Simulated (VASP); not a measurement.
A 71-atom supercell of AlN (wurtzite) holds O on the N site with a neighbouring Al vacancy in charge state -1. It is relaxed twice in PBE, with the total moment held at 1 and at 3 μB. The energies are from single runs at those fixed positions, with HSE06 screened hybrid, VASP's PBE PAW potentials (set 64) (plane waves; VASP). Run with PREC = Normal, LREAL = Auto, ISYM = 0, NELECT = 287.0, EDIFF = 1E-5, 400 eV cut-off, 1×1×1 Γ-centred mesh, Gaussian smearing of 0.050 eV, potentials Al N O.

The cell is charged, with a uniform compensating background. The supercell is sampled at Γ alone, which is coarse: total energies, pressure and levels can be off, energies of defects by several tenths of an eV.

Q: Which spin state lies lower, and by how much?

A: The state with 1 μB lies lower, by 3.55 eV. The gap is this large because 3 μB can only be reached by raising an electron from the filled levels near the valence band to the conduction band edge, so it is an excited state and not another arrangement of the defect's holes.

The cell is a supercell with a defect, built from AlN (wurtzite). The cell's shape comes from a PBE relaxation.
